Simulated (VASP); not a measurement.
Data:

```
AgI
1.0
    7.65394     0.00000     0.00000
    0.00000     4.68378     0.00000
    0.00000     0.00000    27.47526
Ag I
6 6
Direct
  0.04846   0.00000   0.64383
  0.46868   0.50000   0.62513
  0.99420   0.50000   0.52468
  0.49420   0.00000   0.47532
  0.96868   0.00000   0.37487
  0.54846   0.50000   0.35617
  0.38435   0.00000   0.67759
  0.86088   0.50000   0.62234
  0.36842   0.50000   0.52487
  0.86842   0.00000   0.47513
  0.36088   0.00000   0.37766
  0.88435   0.50000   0.32241
```

All values below come from PBE GGA, VASP's PBE PAW potentials (set 64) (plane waves; VASP 6.6.1). Numerical set-up: PREC = Normal, 400 eV cut-off, 3×4×1 Γ-centred mesh, Gaussian smearing of 0.050 eV, potentials Ag I.

Unless said otherwise, spin-orbit coupling is left out, though it shifts the bands of the heavy elements here.

Question: Estimate the energy per atom (σ→0), band gap (on the k-mesh) with the smallest direct gap where there is one.

Answer: 
```yaml
band gap (on the k-mesh): 1.66 eV
smallest direct gap (on the k-mesh): 1.66 eV
energy per atom (σ→0): -2.368 eV/atom
```

Only differences to runs with the same potentials and settings are physical.

The cell is a thin slab with vacuum, built from AgI (wurtzite): (100) face.
